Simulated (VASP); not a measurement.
VASP runs on MgTe (wurtzite) share one base input (PBE GGA, plane waves, VASP's PBE PAW potentials (set 64)) and change the settings named in each case.

POSCAR:
```
MgTe
1
    2.2750000000    -3.9404160000     0.0000000000
    2.2750000000     3.9404160000     0.0000000000
    0.0000000000     0.0000000000     7.3900000000
Mg Te
2 2
Direct
  0.6666670000   0.3333330000   0.5000000000
  0.3333330000   0.6666670000   0.0000000000
  0.6666670000   0.3333330000   0.8760000000
  0.3333330000   0.6666670000   0.3760000000
```

KPOINTS:
```
Regular mesh
0
Gamma
  6 6 4
0 0 0
```

**INCAR**
```
GGA  =  PE   ! PBE
LWAVE  =  .False.
NELM  =  100   ! most electronic steps
ISMEAR  =  0
SIGMA  =  0.05
PREC  =  Accurate
ENCUT  =  400   ! plane-wave cut-off (eV)
SYSTEM  =  MgTe
ISIF  =  2
ALGO  =  Normal
EDIFF  =  1E-6   ! SCF stop (eV)
LCHARG  =  .False.
LREAL  =  .False.   ! projection in real space or not
LASPH  =  .True.   ! aspherical one-centre terms
LMAXMIX  =  4   ! l cut-off of mixed one-centre charges
```

POTCAR, in this order: Mg Te (PBE.64 set). Program: vasp_std.

```
change                      E(σ→0) (eV/atom)  pressure (GPa)  −TS (eV)
--------------------------  ----------------  --------------  --------
base run                             -3.1964            1.48    0.0000
SIGMA = 0.02                         -3.1964            1.48    0.0000
ISMEAR = 1, SIGMA = 0.01             -3.1964            1.48    0.0000
SIGMA = 0.01                         -3.1964            1.48    0.0000
ISMEAR = -1, SIGMA = 0.3             -3.1946            1.49   -0.0199
ISMEAR = 2, SIGMA = 0.5              -3.1966            1.44    0.0305
SIGMA = 0.1                          -3.1964            1.48    0.0000
ISMEAR = -5, SIGMA removed           -3.1964            1.48    0.0000
ISMEAR = -4, SIGMA removed           -3.1964            1.48    0.0000
```

The compound is MgTe in the wurtzite structure. The cell was not relaxed at this level.
